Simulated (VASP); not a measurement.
A convergence study with VASP on Hf (space group no. 194 when undisturbed): a few settings are varied, all else stays as given below, so the limit is that of these other settings. One atom is moved off its site, so that forces are finite.

```xyz
2
Lattice="1.6030 -2.7764 0.0000 1.6030 2.7764 0.0000 0.0000 0.0000 5.0752" Properties=species:S:1:pos:R:3 pbc="T T T"
Hf     1.6030     0.9255     1.3188
Hf     1.6030    -0.9255     3.8064
```

Method: PBE GGA, VASP's PBE PAW potentials (set 64) (plane waves; VASP). The last row used: 300 eV cut-off, 22×22×12 Γ-centred mesh, tetrahedra with Blöchl corrections, potentials Hf_pv.

```csv
setting,E (eV/atom),pressure (GPa),largest force (eV/Å),irreducible k-points
5×5×3 mesh,-9.9246,-1.46,0.115,12
6×6×4 mesh,-9.9109,-1.13,0.170,24
8×8×4 mesh,-9.9220,-1.09,0.142,35
9×9×5 mesh,-9.9192,-0.96,0.138,50
12×12×7 mesh,(withheld),-0.96,0.147,112
14×14×8 mesh,-9.9195,-0.93,0.141,168
18×18×10 mesh,(withheld),-0.93,0.147,330
22×22×12 mesh,-9.9198,-0.93,0.151,564
```

### Question
Some entries are withheld; supply them.

### Answer

- 12×12×7 mesh, E (eV/atom): -9.9191
- 18×18×10 mesh, E (eV/atom): -9.9197

Left out are rungs that failed or repeat a setting and relaxations that didn't move; long series are thinned to 24 rows.

The structure is a typed Hf crystal (space group no. 194). The cell was not relaxed at this level, it is distorted from the ideal structure.
